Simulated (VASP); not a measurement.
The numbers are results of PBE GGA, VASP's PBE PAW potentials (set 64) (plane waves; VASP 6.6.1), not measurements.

The input files of a VASP run:

### KPOINTS
```
Regular mesh
0
G
 7 7 4
0 0 0
```

INCAR:
```
! general
SYSTEM  = SnSe2
PREC    = Accurate
ENCUT   = 500
LREAL   = .False.
LASPH   = .True.

! electronic loop
EDIFF   = 1E-6
NELM    = 100
ALGO    = Normal
LMAXMIX = 4

! smearing
ISMEAR  = 0
SIGMA   = 0.05

! functional
GGA     = PE

! ions
IBRION  = 2
NSW     = 40
ISIF    = 3
EDIFFG  = -0.02
PSTRESS = 50

! output
LWAVE   = .False.
LCHARG  = .False.
```

**POSCAR**
```
SnSe2
1.0
  1.9023384198  -3.2949473349   0.0000000000
  1.9023384198   3.2949473349   0.0000000000
  0.0000000000   0.0000000000   5.7749833571
Sn Se
1 2
direct
  0.0000000000   0.0000000000   0.0000000000
  0.3333330000   0.6666670000   0.2756235090
  0.6666670000   0.3333330000   0.7243764910
```

POTCAR, in this order: Sn_d Se (PBE.64 set). Program: vasp_std.

Without a dispersion term in the relaxation, distances and binding between the weakly bound layers, chains or molecules are unreliable, and so is what depends on them.

What does the run give for the energy per atom (σ→0), without the pressure–volume term?

```yaml
energy per atom (σ→0): -3.902 eV/atom
```

OSZICAR:
```
...
DAV:   6    -0.117193139372E+02    0.22484E+00   -0.57881E-01  1418   0.834E+00    0.334E+00
DAV:   7    -0.117042329972E+02    0.15081E-01   -0.14615E-01  1175   0.271E+00    0.104E+00
DAV:   8    -0.117045634066E+02   -0.33041E-03   -0.11185E-02  1179   0.107E+00    0.277E-01
DAV:   9    -0.117050121351E+02   -0.44873E-03   -0.14088E-03  1157   0.293E-01    0.819E-02
DAV:  10    -0.117050160168E+02   -0.38817E-05   -0.11700E-04  1281   0.841E-02    0.304E-02
DAV:  11    -0.117050441919E+02   -0.28175E-04   -0.51356E-05  1071   0.437E-02    0.849E-03
DAV:  12    -0.117050442828E+02   -0.90924E-07   -0.18695E-06  1060   0.117E-02
   1 F= -.94457312E+01 E0= -.94457312E+01  d E =-.944573E+01
```

The compound is SnSe2 in the 1T layered structure. It was relaxed first under an external pressure of 5 GPa. Because PSTRESS is set, F and E0 in the last line of OSZICAR are the enthalpy, with the pressure–volume term included; the energy per atom comes from the electronic steps' total energy of -11.705 eV, without that term.
